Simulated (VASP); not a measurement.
# FeAs2 (P4/mmm) in VASP: a series of runs, part 2 of 2

VASP 6.6.1. Earlier steps stand in the parts before.

### 3 Relaxation of cell and atoms, r2SCAN+U

This run uses another cell than the first one, of 16.11 Å³/atom, 0.874 times its volume.

POSCAR

```
FeAs2
1.0
    2.9353330000      0.0000000000      0.0000000000
    0.0000000000      2.9353330000      0.0000000000
    0.0000000000      0.0000000000      5.6081920000
Fe As
1 2
Direct
    0.0000000000      0.0000000000      0.0000000000
    0.5000000000      0.5000000000      0.2700000000
    0.5000000000      0.5000000000      0.7300000000
```

INCAR.step1

```
PREC     = Accurate       # precision mode
ENCUT    = 600            # plane-wave cutoff, eV
ISMEAR   = -1             # smearing method
SIGMA    = 0.1            # smearing width, eV
LREAL    = False          # projectors in reciprocal space
LASPH    = True           # aspherical terms in the spheres
NELM     = 150            # most SCF steps
LMAXMIX  = 4              # l up to which the mixer works
LDAU     = True           # DFT+U
LDAUTYPE = 2            
LDAUL    = 2 -1           # shell
LDAUU    = 1 0            # U, eV
LDAUJ    = 0 0          
GGA      = PE             # functional
ALGO     = Normal         # electronic algorithm
EDIFF    = 1E-4           # SCF threshold, eV
LWAVE    = True           # write WAVECAR
LCHARG   = False          # write CHGCAR
```

INCAR.step2

```
PREC     = Accurate       # precision mode
ENCUT    = 600            # plane-wave cutoff, eV
EDIFF    = 1E-6           # SCF threshold, eV
ISMEAR   = -1             # smearing method
SIGMA    = 0.1            # smearing width, eV
LREAL    = False          # projectors in reciprocal space
LASPH    = True           # aspherical terms in the spheres
NELM     = 150            # most SCF steps
ALGO     = Normal         # electronic algorithm
ISIF     = 3              # what is computed and relaxed
LWAVE    = False          # write WAVECAR
LCHARG   = False          # write CHGCAR
LMAXMIX  = 4              # l up to which the mixer works
LDAU     = True           # DFT+U
LDAUTYPE = 2            
LDAUL    = 2 -1           # shell
LDAUU    = 1 0            # U, eV
LDAUJ    = 0 0          
LDAUPRINT= 1            
METAGGA  = R2SCAN         # meta-GGA
LMIXTAU  = True         
IBRION   = 2              # ionic algorithm
NSW      = 60             # ionic steps
EDIFFG   = -0.01          # ionic threshold
ISTART   = 1
```

KPOINTS

```
Automatic mesh
0
Gamma
  6 6 3
```

Potentials or basis: VASP PAW PBE potentials, release 64 (Fe, As).

Started as:

```bash
cat potpaw_PBE.64/Fe/POTCAR potpaw_PBE.64/As/POTCAR > POTCAR
cp INCAR.step1 INCAR
mpirun -np 1 vasp_std > vasp.out
cp INCAR.step2 INCAR
mpirun -np 1 vasp_std > vasp.out
```

OUTCAR:

```text
PREC = Accurate
   ENCUT = 600
   EDIFF = 1E-6
   ISMEAR = -1
   LREAL = False
   LASPH = True
   NELM = 150
   ISIF = 3
   METAGGA = R2SCAN
   IBRION = 2
   NSW = 60
   EDIFFG = -0.01
   ISTART = 1

 ion  position               nearest neighbor table
   1  0.000  0.000  0.000-   2 2.57   3 2.57   2 2.57   3 2.57   2 2.57   3 2.57   2 2.57   3 2.57

   2  0.500  0.500  0.270-   1 2.57   1 2.57   1 2.57   1 2.57   3 2.58
   3  0.500  0.500  0.730-   1 2.57   1 2.57   1 2.57   1 2.57   2 2.58

  LATTYP: Found a simple tetragonal cell.
 ALAT       =     2.9353330000
 C/A-ratio  =     1.9105811845

  Lattice vectors:

 A1 = (   2.9353330000,   0.0000000000,   0.0000000000)
 A2 = (   0.0000000000,   2.9353330000,   0.0000000000)
 A3 = (   0.0000000000,   0.0000000000,   5.6081920000)

Analysis of symmetry for initial positions (statically):
=====================================================================
 Subroutine PRICEL returns:
 Original cell was already a primitive cell.

 Routine SETGRP: Setting up the symmetry group for a
 simple tetragonal supercell.

 Subroutine GETGRP returns: Found 16 space group operations
 (whereof 16 operations were pure point group operations)
 out of a pool of 16 trial point group operations.

The static configuration has the point symmetry D_4h.

Analysis of symmetry for dynamics (positions and initial velocities):
=====================================================================
 Subroutine PRICEL returns:
 Original cell was already a primitive cell.

 Routine SETGRP: Setting up the symmetry group for a
 simple tetragonal supercell.

 Subroutine GETGRP returns: Found 16 space group operations
 (whereof 16 operations were pure point group operations)
 out of a pool of 16 trial point group operations.

The dynamic configuration has the point symmetry D_4h.
[... 261 lines left out ...]

 number of electron      17.9999996 magnetization

------------------------ aborting loop because EDIFF is reached ----------------------------------------
[... 63 lines left out ...]
  FREE ENERGIE OF THE ION-ELECTRON SYSTEM (eV)
  ---------------------------------------------------
  free  energy   TOTEN  =       -41.9731838906 eV

  energy  without entropy=      -41.9206100684  energy(sigma->0) =      -41.94689698

atom =   1  type =  1  l = 2

 onsite density matrix

spin component  1

  0.7511 -0.0000 -0.0000  0.0000 -0.0000
 -0.0000  0.7035  0.0000  0.0000  0.0000
 -0.0000  0.0000  0.6499 -0.0000 -0.0000
  0.0000  0.0000 -0.0000  0.7035 -0.0000
 -0.0000  0.0000 -0.0000 -0.0000  0.4712

spin component  2

  0.7511 -0.0000 -0.0000  0.0000 -0.0000
 -0.0000  0.7035  0.0000  0.0000  0.0000
 -0.0000  0.0000  0.6499 -0.0000 -0.0000
  0.0000  0.0000 -0.0000  0.7035 -0.0000
 -0.0000  0.0000 -0.0000 -0.0000  0.4712

 occupancies and eigenvectors

  o =  0.4712  v =  0.0000  0.0000  0.0000  0.0000  1.0000  0.0000  0.0000  0.0000  0.0000  0.0000      0.0000  0.0000  0.0000  0.0000  0.0000  0.0000  0.0000  0.0000  0.0000  0.0000
  o =  0.4712  v =  0.0000  0.0000  0.0000  0.0000  0.0000  0.0000  0.0000  0.0000  0.0000  1.0000      0.0000  0.0000  0.0000  0.0000  0.0000  0.0000  0.0000  0.0000  0.0000  0.0000
  o =  0.6499  v =  0.0000  0.0000  1.0000  0.0000 -0.0000  0.0000  0.0000  0.0000  0.0000  0.0000      0.0000  0.0000  0.0000  0.0000  0.0000  0.0000  0.0000  0.0000  0.0000  0.0000
  o =  0.6499  v =  0.0000  0.0000  0.0000  0.0000  0.0000  0.0000  0.0000  1.0000  0.0000 -0.0000      0.0000  0.0000  0.0000  0.0000  0.0000  0.0000  0.0000  0.0000  0.0000  0.0000
  o =  0.7035  v =  0.0000  0.0000  0.0000  0.0000  0.0000  0.0000 -1.0000 -0.0000  0.0086  0.0000      0.0000  0.0000  0.0000  0.0000  0.0000  0.0000  0.0000  0.0000  0.0000  0.0000
  o =  0.7035  v =  0.0000 -1.0000 -0.0000  0.0086  0.0000  0.0000  0.0000  0.0000  0.0000  0.0000      0.0000  0.0000  0.0000  0.0000  0.0000  0.0000  0.0000  0.0000  0.0000  0.0000
  o =  0.7035  v =  0.0000  0.0000  0.0000  0.0000  0.0000  0.0000 -0.0086  0.0000 -1.0000  0.0000      0.0000  0.0000  0.0000  0.0000  0.0000  0.0000  0.0000  0.0000  0.0000  0.0000
  o =  0.7035  v =  0.0000 -0.0086  0.0000 -1.0000  0.0000  0.0000  0.0000  0.0000  0.0000  0.0000      0.0000  0.0000  0.0000  0.0000  0.0000  0.0000  0.0000  0.0000  0.0000  0.0000
  o =  0.7511  v =  1.0000  0.0000  0.0000  0.0000  0.0000  0.0000  0.0000  0.0000  0.0000  0.0000      0.0000  0.0000  0.0000  0.0000  0.0000  0.0000  0.0000  0.0000  0.0000  0.0000
  o =  0.7511  v =  0.0000  0.0000  0.0000  0.0000  0.0000  1.0000  0.0000  0.0000  0.0000  0.0000      0.0000  0.0000  0.0000  0.0000  0.0000  0.0000  0.0000  0.0000  0.0000  0.0000

--------------------------------------- Ionic step       34  -------------------------------------------

 number of electron      17.9999997 magnetization

 Free energy of the ion-electron system (eV)
  ---------------------------------------------------
  ext. energy  EPLUGINS =         0.00000000
  ---------------------------------------------------
  free energy    TOTEN  =       -41.97318582 eV

  energy without entropy =      -41.92060095  energy(sigma->0) =      -41.94689338

 E-fermi :   5.0232     XC(G=0): -10.8959

 val. band max:        4.8427472262   @ k =   0.5000   0.3333   0.0000
 cond. band min:       5.1076980250   @ k =   0.3333   0.3333   0.0000
 fundamental gap:      0.2649507988
 Fermi energy:         5.0232172916

 k-point     1 :       0.0000    0.0000    0.0000
  band No.  band energies     occupation
      1     -10.5241      2.00000
      2      -8.8873      2.00000
      3      -1.8638      2.00000
      4       2.2601      2.00000
      5       3.4318      2.00000
      6       3.4318      2.00000
      7       3.5610      2.00000
      8       3.5701      2.00000
      9       4.1654      1.99962
     10       8.5371      0.00000
     11       8.5371      0.00000
     12      10.8533      0.00000
     13      10.8533      0.00000
[... 332 lines left out ...]
  FREE ENERGIE OF THE ION-ELECTRON SYSTEM (eV)
  ---------------------------------------------------
  free  energy   TOTEN  =       -41.9731858177 eV

  energy  without entropy=      -41.9206009508  energy(sigma->0) =      -41.94689338

 reached required accuracy - stopping structural energy minimisation
```

OSZICAR.step1:

```text
N       E                     dE             d eps       ncg     rms          rms(c)
DAV:   1     0.105324999621E+03    0.10532E+03   -0.88774E+03   520   0.150E+03
DAV:   2    -0.816479865354E+01   -0.11349E+03   -0.10706E+03   528   0.267E+02
DAV:   3    -0.169606307298E+02   -0.87958E+01   -0.82630E+01   764   0.803E+01
DAV:   4    -0.171879540791E+02   -0.22732E+00   -0.22537E+00   605   0.114E+01
DAV:   5    -0.171921125833E+02   -0.41585E-02   -0.41548E-02   689   0.161E+00    0.126E+01
DAV:   6    -0.244595297568E+02   -0.72674E+01   -0.36483E+01   672   0.119E+02    0.286E+01
DAV:   7    -0.160190060568E+02    0.84405E+01   -0.15957E+01   679   0.101E+02    0.287E+00
DAV:   8    -0.160603820625E+02   -0.41376E-01   -0.17371E+00   715   0.125E+01    0.268E+00
DAV:   9    -0.160176753257E+02    0.42707E-01   -0.16141E-01   736   0.691E+00    0.434E-01
DAV:  10    -0.160171142769E+02    0.56105E-03   -0.40349E-03   550   0.494E-01    0.140E-01
DAV:  11    -0.160170960467E+02    0.18230E-04   -0.56860E-04   625   0.288E-01
   1 F= -.16017096E+02 E0= -.15960989E+02  d E =-.112215E+00
```

Run time: 13 min. Hardware: 1 thread of Intel Xeon Platinum 8559C (Emerald Rapids), shared host; peak memory 0.19 GiB.

Results:

| Quantity | Value |
| --- | --- |
| Free energy | -41.9732 eV |
| Relaxed volume | 18.25 Å³/atom |
| Relaxed cell | a = 2.769 Å, b = 2.769 Å, c = 7.141 Å, α = 90.00°, β = 90.00°, γ = 90.00° |
| Space group after relaxing (to 0.05 Å) | P4/mmm (No. 123) |
| Energy gained by relaxing | 190.7 meV/atom |
| Ionic steps | 34 |
| Pressure after relaxing | 0.0 GPa |
| Band gap on the k mesh | zero (band 9 reaches 5.48 eV, above the bottom of band 10 at 5.11 eV) |

Stress tensor (GPa, compression positive):
```
-0.07  0.00  0.00
 0.00 -0.07  0.00
 0.00  0.00  0.03
```

The path:
```
step  energy change (eV)  largest force (eV/Å)  pressure (GPa)  volume (Å³)
   1              0.0000                1.9908           -4.12        48.32
   2             -0.2284                0.3237            7.71        45.48
   3             -0.2309                0.5099            6.38        45.72
   4             -0.3532                0.0258            1.67        48.58
   5             -0.3699                0.1024            0.08        49.91
   6             -0.3717                0.1438           -0.45        50.48
   7             -0.4165                0.1238           -0.35        50.72
   8             -0.5262                0.0177            0.72        51.16
   9             -0.1064                0.7997            9.47        50.86
  10             -0.5421                0.0246            1.44        51.21
  11             -0.4887                0.3757            3.94        51.20
  12             -0.5474                0.0974            1.91        51.23
  13             -0.5172                0.7490           -4.11        54.69
  14             -0.5533                0.2938           -0.02        52.21
  15             -0.5643                0.1558           -0.71        53.32
  16             -0.5654                0.1012           -0.95        53.77
  17             -0.5599                0.3092            2.74        53.11
  18             -0.5682                0.0462            0.42        53.52
  19             -0.5705                0.0228            0.43        53.84
  20             -0.5705                0.0291            0.40        53.86
  21             -0.5706                0.1052           -0.64        54.50
  22             -0.5710                0.0687           -0.14        54.20
  23             -0.5715                0.0095           -0.06        54.36
  24             -0.5715                0.0074           -0.06        54.37
  25             -0.5717                0.0128            0.22        54.35
  26             -0.5717                0.0167            0.26        54.35
  27             -0.5718                0.0063            0.22        54.42
  28             -0.5719                0.0257            0.03        54.62
  29             -0.5719                0.0220            0.07        54.60
  30             -0.5720                0.0225            0.03        54.66
  31             -0.5720                0.0230           -0.22        54.84
  32             -0.5720                0.0229           -0.09        54.76
  33             -0.5720                0.0031            0.03        54.76
  34             -0.5720                0.0003           -0.04        54.76
```

Final structure:
```yaml
crystal:
  lattice:
    - [2.76935, 0.00000, 0.00000]
    - [0.00000, 2.76935, 0.00000]
    - [0.00000, 0.00000, 7.14063]
  atoms:
    - { symbol: Fe, position: [0.00000, 0.00000, 0.00000] }
    - { symbol: As, position: [0.50000, 0.50000, 0.21702] }
    - { symbol: As, position: [0.50000, 0.50000, 0.78298] }
```

Levels at points of the mesh, in eV from the Fermi level:
```tsv
k point	band 6	band 7	band 8	band 9	band 10	band 11	band 12	band 13
(0.00, 0.00, 0.00)	-1.59	-1.46	-1.45	-0.86	3.51	3.51	5.83	5.83
(0.50, 0.00, 0.00)	-2.31	-2.09	-2.07	-0.98	0.37	3.48	3.57	6.76
(0.50, 0.50, 0.00)	-4.92	-2.94	-1.53	0.45	0.96	0.96	2.93	3.84
```

Eigenvalues of the final occupation matrices:
| site | spin | trace | eigenvalues |
| --- | --- | --- | --- |
| site 1 d | 1 | 3.28 | 0.47 0.65 0.70 0.70 0.75 |
| site 1 d | 2 | 3.28 | 0.47 0.65 0.70 0.70 0.75 |

Caveat: the k points lie up to 0.38 Å⁻¹ apart in the final cell; the PAW data sets were made with another functional, which shifts forces and pressure a little; U without spin polarisation on a metal has little footing; the U is typed as a test and isn't derived for this compound. Spin polarisation is off, so any magnetic state and its effect on volume and gap are missing.
